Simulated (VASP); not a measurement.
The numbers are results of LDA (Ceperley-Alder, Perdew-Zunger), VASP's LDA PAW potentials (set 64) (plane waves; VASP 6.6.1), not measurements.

Input for VASP

File KPOINTS:
```
k-points along high-symmetry lines
10
Line-mode
Reciprocal
  0.000000   0.000000   0.000000 ! GAMMA
 -0.000000   0.500000   0.000000 ! M

 -0.000000   0.500000   0.000000 ! M
 -0.333333   0.666667   0.000000 ! K

 -0.333333   0.666667   0.000000 ! K
  0.000000   0.000000   0.000000 ! GAMMA

  0.000000   0.000000   0.000000 ! GAMMA
  0.000000   0.000000   0.500000 ! A

  0.000000   0.000000   0.500000 ! A
 -0.000000   0.500000   0.500000 ! L

 -0.000000   0.500000   0.500000 ! L
 -0.333333   0.666667   0.500000 ! H

 -0.333333   0.666667   0.500000 ! H
  0.000000   0.000000   0.500000 ! A

 -0.000000   0.500000   0.500000 ! L
 -0.000000   0.500000   0.000000 ! M

 -0.333333   0.666667   0.500000 ! H
 -0.333333   0.666667   0.000000 ! K
```

INCAR:
```
ICHARG = 11   ! fixed density
NELM = 100
SIGMA = 0.05
SYSTEM = Ru
ENCUT = 520   ! plane-wave cut-off (eV)
EDIFF = 1E-7   ! SCF stop (eV)
LREAL = .FALSE.   ! projection in real space or not
LASPH = .TRUE.
ALGO = Normal
LMAXMIX = 4   ! l cut-off of mixed one-centre charges
LORBIT = 11
PREC = Accurate
LWAVE = .FALSE.
ISMEAR = 0   ! Gaussian
LCHARG = .FALSE.
```

### POSCAR
```
Ru
1
    1.3394380575    -2.3199749196     0.0000000000
    1.3394380575     2.3199749196     0.0000000000
    0.0000000000     0.0000000000     4.2244984709
Ru
2
Direct
  0.3333330000   0.6666670000   0.2500000000
  0.6666670000   0.3333330000   0.7500000000
```

POTCAR, in this order: Ru_pv (LDA.64 set). Program: vasp_std. Read from the step before: CHGCAR.

Output

**OSZICAR**
```
       N       E                     dE             d eps       ncg     rms          rms(c)
DAV:   1     0.287623283615E+03    0.28762E+03   -0.18413E+04  3240   0.175E+03
DAV:   2    -0.148108340449E+02   -0.30243E+03   -0.29633E+03  3448   0.499E+02
DAV:   3    -0.215078017615E+02   -0.66970E+01   -0.64745E+01  3384   0.790E+01
DAV:   4    -0.215875957435E+02   -0.79794E-01   -0.79682E-01  4364   0.745E+00
DAV:   5    -0.215887279340E+02   -0.11322E-02   -0.11321E-02  3598   0.733E-01
DAV:   6    -0.215887828653E+02   -0.54931E-04   -0.54932E-04  4726   0.987E-02
DAV:   7    -0.215887832765E+02   -0.41121E-06   -0.40999E-06  3230   0.801E-03
DAV:   8    -0.215887832800E+02   -0.35343E-08   -0.38648E-08  2256   0.690E-04
   1 F= -.21588783E+02 E0= -.21587474E+02  d E =-.261775E-02
```

OUTCAR:
```
 val. band max:       13.7440213927   @ k =  -0.0370   0.5185   0.5000

 cond. band min:      13.7934088054   @ k =   0.0000   0.5000   0.5000



 k-point     1 :       0.0000    0.0000    0.0000
  band No.  band energies     occupation
      1     -30.2842      2.00000
      2     -29.2272      2.00000
      3     -29.2272      2.00000
      4     -29.0320      2.00000
      5     -29.0320      2.00000
      6     -28.9771      2.00000
      7       5.0963      2.00000
      8       6.8116      2.00000
      9      10.5630      2.00000
     10      10.5630      2.00000
     11      10.7901      2.00000
     12      11.2956      2.00000
     13      11.2956      2.00000
     14      11.8254      2.00000
     15      11.8255      2.00000
     16      14.5752      0.00000
     17      14.5752      0.00000
     18      14.7022      0.00000

 k-point     2 :       0.0000    0.0556    0.0000
  band No.  band energies     occupation
      1     -30.2722      2.00000
      2     -29.2527      2.00000
      3     -29.2359      2.00000
      4     -29.0587      2.00000
      5     -29.0354      2.00000
      6     -28.9827      2.00000
      7       5.2157      2.00000
      8       6.9038      2.00000
      9      10.3140      2.00000
     10      10.6606      2.00000
     11      11.0093      2.00000
     12      11.2419      2.00000
     13      11.3857      2.00000
     14      11.7080      2.00000
     15      11.7493      2.00000
     16      13.4803      2.00000
     17      14.6244      0.00000
     18      15.9560      0.00000

 k-point     3 :       0.0000    0.1111    0.0000
  band No.  band energies     occupation
      1     -30.2370      2.00000
      2     -29.3261      2.00000
      3     -29.2605      2.00000
      4     -29.1348      2.00000
      5     -29.0454      2.00000
      6     -28.9996      2.00000
      7       5.5601      2.00000
      8       7.1560      2.00000
      9       9.9477      2.00000
     10      10.9489      2.00000
...
```

The density is held fixed in this step, so its total energy and stress have no physical meaning.

The crystal is Ru in the hcp structure. It was relaxed first. It is a metal: band 16 is empty at Γ and filled at the next k-point. The "val. band max" and "cond. band min" lines only give the highest filled and lowest empty levels among the sampled k-points, not the edges of a gap.
